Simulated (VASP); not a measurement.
These are PBE GGA, VASP's PBE PAW potentials (set 64) (plane waves; VASP) values and carry that method's errors.

VASP input:

INCAR:
```
SYSTEM = C
PREC = Accurate
ENCUT = 600
EDIFF = 1E-7
NELM = 100
ALGO = Normal
LREAL = .FALSE.
LASPH = .TRUE.
ISMEAR = 0
SIGMA = 0.05
GGA = PE
LWAVE = .FALSE.
LCHARG = .FALSE.
ISIF = 2
```

File KPOINTS:
```
Automatic mesh
0
Gamma
10 10 4
0 0 0
```

**POSCAR**
```
C
1
    1.2336704860    -2.1367794642     0.0000000000
    1.2336704860     2.1367794642     0.0000000000
    0.0000000000     0.0000000000     7.9271403560
C
4
Direct
  1.0000000000   0.0000000000   0.2500000000
  0.0405294611   1.0405294611   0.7500000000
  0.3333330000   0.6666670000   0.2500000000
  0.6666670000   0.3333330000   0.7500000000
```

POTCAR, in this order: C (PBE.64 set). Program: vasp_std.

The run wrote:

**OUTCAR**
```
 ion  position               nearest neighbor table
   1  0.000  0.000  0.250-   3 1.42   3 1.42   3 1.42
   2  0.041  0.041  0.750-   4 1.34   4 1.43   4 1.51
   3  0.333  0.667  0.250-   1 1.42   1 1.42   1 1.42
   4  0.667  0.333  0.750-   2 1.34   2 1.43   2 1.51
  LATTYP: Found a hexagonal cell.
 ALAT       =     2.4673405413
 C/A-ratio  =     3.2128278295
 Subroutine PRICEL returns:
 Original cell was already a primitive cell.
 Subroutine GETGRP returns: Found  2 space group operations
The static configuration has the point symmetry C_1 .
 The point group associated with its full space group is C_1h.
The dynamic configuration has the point symmetry C_1 .
 Subroutine INISYM returns: Found  2 space group operations
 Subroutine IBZKPT returns following result:
 Found    156 irreducible k-points:

 Following reciprocal coordinates:
            Coordinates               Weight
  0.000000  0.000000  0.000000      1.000000
  0.100000  0.000000  0.000000      2.000000
  0.000000  0.100000  0.000000      2.000000
 -0.100000  0.100000  0.000000      2.000000
  0.200000  0.000000  0.000000      2.000000
  0.000000  0.200000  0.000000      2.000000
 -0.200000  0.200000  0.000000      2.000000
  0.300000  0.000000  0.000000      2.000000
  0.000000  0.300000  0.000000      2.000000
 -0.300000  0.300000  0.000000      2.000000
  0.400000 -0.000000  0.000000      2.000000
 -0.000000  0.400000  0.000000      2.000000
 -0.400000  0.400000  0.000000      2.000000
  0.500000 -0.000000  0.000000      1.000000
 -0.000000  0.500000  0.000000      1.000000
  0.500000  0.500000  0.000000      1.000000
  0.100000  0.100000  0.000000      2.000000
 -0.100000  0.200000  0.000000      2.000000
 -0.200000  0.100000  0.000000      2.000000
  0.200000  0.100000  0.000000      2.000000
...
```

File OSZICAR:
```
       N       E                     dE             d eps       ncg     rms          rms(c)
DAV:   1     0.676127850230E+02    0.67613E+02   -0.87822E+03  3744   0.135E+03
DAV:   2    -0.339236511221E+02   -0.10154E+03   -0.93141E+02  5480   0.248E+02
DAV:   3    -0.390854464743E+02   -0.51618E+01   -0.51164E+01  4704   0.583E+01
DAV:   4    -0.391611054227E+02   -0.75659E-01   -0.75555E-01  4800   0.828E+00
DAV:   5    -0.391627824473E+02   -0.16770E-02   -0.16767E-02  4664   0.121E+00    0.898E+00
DAV:   6    -0.372716499093E+02    0.18911E+01   -0.18307E+00  4412   0.948E+00    0.524E+00
DAV:   7    -0.366385722790E+02    0.63308E+00   -0.21693E+00  4476   0.103E+01    0.142E+00
DAV:   8    -0.366500108150E+02   -0.11439E-01   -0.68279E-02  4164   0.190E+00    0.132E-01
DAV:   9    -0.366499094044E+02    0.10141E-03   -0.15972E-03  4760   0.331E-01    0.814E-02
DAV:  10    -0.366502594273E+02   -0.35002E-03   -0.37426E-04  4416   0.169E-01    0.329E-02
DAV:  11    -0.366502956500E+02   -0.36223E-04   -0.44610E-05  4720   0.581E-02    0.779E-03
DAV:  12    -0.366502971585E+02   -0.15085E-05   -0.26694E-06  4692   0.149E-02    0.237E-03
DAV:  13    -0.366502973365E+02   -0.17798E-06   -0.32087E-07  4720   0.565E-03    0.451E-04
DAV:  14    -0.366502972778E+02    0.58692E-07   -0.35829E-08  3232   0.238E-03
   1 F= -.36650297E+02 E0= -.36650297E+02  d E =-.200079E-15
```

OUTCAR:
```
------------------------ aborting loop because EDIFF is reached ----------------------------------------
  FORCE on cell =-STRESS in cart. coord.  units (eV):
  Direction    XX          YY          ZZ          XY          YZ          ZX
  --------------------------------------------------------------------------------------
  Total        0.7605202      0.5657870      0.0209591     -1.2581019      0.0000000      0.0000000
  in kB       29.1551908     21.6899281      0.8034851    -48.2304133      0.0000000      0.0000000
  external PRESSURE =      17.2162013 kB  Pullay stress =       0.0000000 kB
  volume of cell :       41.79
      direct lattice vectors                 reciprocal lattice vectors
     1.233670486 -2.136779464  0.000000000     0.405294611 -0.233997007  0.000000000
     1.233670486  2.136779464  0.000000000     0.405294611  0.233997007  0.000000000
     0.000000000  0.000000000  7.927140356     0.000000000  0.000000000  0.126148895
 POSITION                                       TOTAL-FORCE (eV/Angst)
 -----------------------------------------------------------------------------------
      0.00000      0.00000      1.98179        -0.001916      0.001107      0.000000
      0.10000      0.00000      5.94536        -5.419002      0.636503      0.000000
      1.23367      0.71226      1.98179         0.002245     -0.000796      0.000000
      1.23367     -0.71226      5.94536         5.418673     -0.636815      0.000000
 -----------------------------------------------------------------------------------
    total drift:                                0.000090     -0.000015     -0.000000
  FREE ENERGIE OF THE ION-ELECTRON SYSTEM (eV)
  ---------------------------------------------------
  free  energy   TOTEN  =       -36.6502972778 eV

  energy  without entropy=      -36.6502972778  energy(sigma->0) =      -36.65029728
```
(Selected blocks of OUTCAR.)

Without a dispersion term in the relaxation, distances and binding between the weakly bound layers, chains or molecules are unreliable, and so is what depends on them.

The compound is C in the graphite structure. This cell was strained or had an atom moved on purpose.
